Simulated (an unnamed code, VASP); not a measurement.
# Two plane-wave programs on YPb

Contents of INCAR:

```
PREC = Accurate
ENCUT = 520
EDIFF = 1E-6
ISMEAR = -1
SIGMA = 0.1
LREAL = F
LASPH = T
NELM = 80
ALGO = Normal
ISIF = 2
LWAVE = F
LCHARG = F
GGA = PE
NBANDS = 20
```

KPOINTS

```
Automatic mesh
0
Gamma
  5 5 5
```

The input POSCAR:

```
YPb
1.0
    0.0000000000      3.0782600000      3.0782600000
    3.0782600000      0.0000000000      3.0782600000
    3.0782600000      3.0782600000      0.0000000000
Pb Y
1 1
Direct
    0.0000000000      0.0000000000      0.0000000000
    0.5000000000      0.5000000000      0.5000000000
```

Input for the unnamed code:

```yaml
crystal:
  lattice:
    - [0.0, 3.07826, 3.07826]
    - [3.07826, 0.0, 3.07826]
    - [3.07826, 3.07826, 0.0]
  atoms:
    - { symbol: Pb, position: [0.0, 0.0, 0.0] }
    - { symbol: "Y", position: [0.5, 0.5, 0.5] }
  symmetry: { tolerance: 0.0003 }
kpoints:
  mp_grid: { grid: [5, 5, 5], shift: [0, 0, 0] }
magnetization:
  spin_polarized: false
scf:
  occupations: { method: fermi_dirac }
hamiltonian:
  pseudopotentials: { kind: paw }
  xc: pbe
basis:
  ecutwfc: 420
output:
  forces: true
  stress: true
  eigenvalues: true
```

The cell was built by a generator and needn't be a form met in nature.

Alike in both runs: task single point; functional PBE; k mesh 5 × 5 × 5; no spin polarisation.

```csv
,VASP,unnamed code
version,VASP 6.6.1,unnamed code
potentials or method,"VASP PAW PBE potentials, release 64 (Pb_d, Y_sv)",PAW plane waves
plane-wave cutoff (eV),520,420
occupations,"fermi-dirac, width 0.1 eV",fermi-dirac
valence electrons in the cell,25,25
```

```tsv
	VASP	unnamed code	unnamed code less VASP
gap on the k mesh at the Fermi level (eV)	none	none	-
pressure (GPa)	4.3	4.4	+0.08
```

A gap of «none» marks a metal or a gap that the smearing closes.

The runs have no spin-orbit coupling, so splittings on Pb are missing.

Run times:

|  | unnamed code | VASP |
| --- | --- | --- |
| wall time | 1.6 s | not given |
| run on | 1 thread | 1 core |
| processor | Arm Neoverse N1 | Intel Xeon 6975P-C (Granite Rapids) |
| launch command | `dft run input.yaml --threads 1 --pin off --max-ram 2560MiB --backend cpu --events-out ev --progress --plain --runs-dir out` | `mpirun -np 1 vasp_std > vasp.out` |

Each run was timed once on a shared host, so it is rough. A time includes anything else that the run computed. The unnamed code was a development build.
